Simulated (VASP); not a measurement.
Output of a VASP run:

OSZICAR:
```
       N       E                     dE             d eps       ncg     rms          rms(c)
DAV:   1     0.209508739476E+03    0.20951E+03   -0.16443E+04  1234   0.110E+03
DAV:   2     0.324366897679E+01   -0.20627E+03   -0.20327E+03   977   0.370E+02
DAV:   3    -0.621851199922E+01   -0.94622E+01   -0.93042E+01   997   0.973E+01
DAV:   4    -0.641076019049E+01   -0.19225E+00   -0.19218E+00  1001   0.145E+01
DAV:   5    -0.641752314282E+01   -0.67630E-02   -0.67628E-02  1224   0.253E+00    0.817E-01
DAV:   6    -0.626177450741E+01    0.15575E+00   -0.16367E+00  1005   0.540E+00    0.523E-01
DAV:   7    -0.622639226335E+01    0.35382E-01   -0.16458E-01   959   0.124E+00    0.316E-01
DAV:   8    -0.621523406799E+01    0.11158E-01   -0.71273E-02   915   0.743E-01    0.120E-01
DAV:   9    -0.621596591492E+01   -0.73185E-03   -0.13605E-02   897   0.749E-01    0.671E-02
DAV:  10    -0.621505101922E+01    0.91490E-03   -0.31632E-03   902   0.198E-01    0.293E-02
DAV:  11    -0.621513587012E+01   -0.84851E-04   -0.72004E-04   801   0.153E-01    0.195E-02
DAV:  12    -0.621514402733E+01   -0.81572E-05   -0.23804E-04   967   0.974E-02    0.930E-03
DAV:  13    -0.621527940430E+01   -0.13538E-03   -0.61912E-05   744   0.419E-02    0.441E-03
DAV:  14    -0.621535586527E+01   -0.76461E-04   -0.31346E-05   616   0.239E-02    0.291E-03
DAV:  15    -0.621539122538E+01   -0.35360E-04   -0.10027E-05   561   0.111E-02    0.156E-03
DAV:  16    -0.621541363222E+01   -0.22407E-04   -0.10248E-05   541   0.782E-03    0.707E-04
DAV:  17    -0.621541957030E+01   -0.59381E-05   -0.12354E-06   506   0.397E-03
   1 F= -.62154196E+01 E0= -.62137355E+01  d E =-.621542E+01
```

### OUTCAR
```
------------------------ aborting loop because EDIFF is reached ----------------------------------------
  FORCE on cell =-STRESS in cart. coord.  units (eV):
  Direction    XX          YY          ZZ          XY          YZ          ZX
  --------------------------------------------------------------------------------------
  Total       -0.3719586     -0.4425963     -0.0458465     -0.0998969      0.0000000      0.0000000
  in kB       -1.6248447     -1.9334149     -0.2002735     -0.4363845      0.0000000      0.0000000
  external PRESSURE =      -1.2528444 kB  Pullay stress =       0.0000000 kB
  volume of cell :      366.77
      direct lattice vectors                 reciprocal lattice vectors
     3.627719103  0.000000000  0.000000000     0.275655301  0.097458873  0.000000000
    -1.209239701  3.420246147  0.000000000     0.000000000  0.292376618  0.000000000
     0.000000000  0.000000000 29.559853264     0.000000000  0.000000000  0.033829667
 POSITION                                       TOTAL-FORCE (eV/Angst)
 -----------------------------------------------------------------------------------
      1.20924      1.71012      8.85590        -0.000000      0.000000     -0.005075
      0.00000      0.00000     11.81791        -0.000000      0.000000      0.006106
      1.20924      1.71012     14.77993         0.000000      0.000000      0.000000
      0.00000      0.00000     17.74194        -0.000000     -0.000000     -0.006106
      1.20924      1.71012     20.70396         0.000000      0.000000      0.005075
 -----------------------------------------------------------------------------------
    total drift:                                0.000000      0.000000     -0.000000
  FREE ENERGIE OF THE ION-ELECTRON SYSTEM (eV)
  ---------------------------------------------------
  free  energy   TOTEN  =        -6.2154195703 eV

  energy  without entropy=       -6.2103674024  energy(sigma->0) =       -6.21373551

 reached required accuracy - stopping structural energy minimisation
```
(Selected blocks of OUTCAR.)

POSCAR:
```
Na(110) slab
1
    3.6277191033     0.0000000000    -0.0000000000
   -1.2092397011     3.4202461475    -0.0000000000
    0.0000000000    -0.0000000000    29.5598532639
Na
5
Direct
  0.5000000000   0.5000000000   0.2995920000
  0.0000000000   0.0000000000   0.3997960000
  0.5000000000   0.5000000000   0.5000000000
  0.0000000000   0.0000000000   0.6002040000
  0.5000000000   0.5000000000   0.7004080000
```

Question: Reconstruct the remaining input files.

Answer: One answer among several that fit: the input of the run itself, PBE GGA, plane waves, VASP's PBE PAW potentials (set 64).

**INCAR**
```
# general
SYSTEM = Na(110) slab
PREC   = Normal
ENCUT  = 400
LREAL  = .False.
LASPH  = .True.

# electronic loop
EDIFF  = 1E-5
NELM   = 100
NELMIN = 4
ALGO   = Normal

# smearing
ISMEAR = 1
SIGMA  = 0.1

# functional
GGA    = PE

# ions
IBRION = 2
NSW    = 50
ISIF   = 2
EDIFFG = -0.03

# output
LWAVE  = .True.
LCHARG = .False.

# other
LDIPOL = .True.
IDIPOL = 3
DIPOL  = 0.5 0.5 0.5
```

File KPOINTS:
```
Automatic mesh
0
Gamma
8 8 1
```

POTCAR, in this order: Na_pv (PBE.64 set). Program: vasp_std.

The cell is a thin slab with vacuum, built from Na (bcc): (110) face.
